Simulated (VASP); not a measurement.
The cell holds one TaC (rock salt) (100) slab, with vacuum along c, ions free to move until forces fall under 0.03 eV/Å, no reconstruction beyond this cell, dipole correction on.

Input:

```xyz
12
Lattice="3.1668 0.0000 0.0000 0.0000 3.1668 0.0000 0.0000 0.0000 28.4981" Properties=species:S:1:pos:R:3 pbc="T T T"
Ta     0.0000     1.5834     8.7949
Ta     1.5834     3.1668    10.9363
Ta     0.0000     1.5834    13.0972
Ta     1.5834     0.0000    15.4009
Ta     3.1668     1.5834    17.5618
Ta     1.5834     0.0000    19.7032
C      0.0000     1.5834    10.8749
C      1.5834     0.0000     8.5943
C      0.0000     1.5834    15.3444
C      1.5834     3.1668    13.1537
C      0.0000     1.5834    19.9037
C      1.5834     3.1668    17.6232
```

Method: PBE GGA, VASP's PBE PAW potentials (set 64) (plane waves; VASP). Numerical set-up: 450 eV cut-off, 9×9×1 Γ-centred mesh, first-order Methfessel-Paxton smearing of 0.10 eV, potentials Ta_pv C.

Slab and bulk use different k-meshes, so the surface energy is good to a few per cent at best. Unless said otherwise, spin-orbit coupling is left out, though it shifts the bands of the heavy elements here.

surface energy: 1.50 J/m²
work function: 3.67 eV
band gap (on the k-mesh): none (metal, semimetal or under 0.01 eV)

The cell is a thin slab with vacuum, built from TaC (rock salt): (100) face.
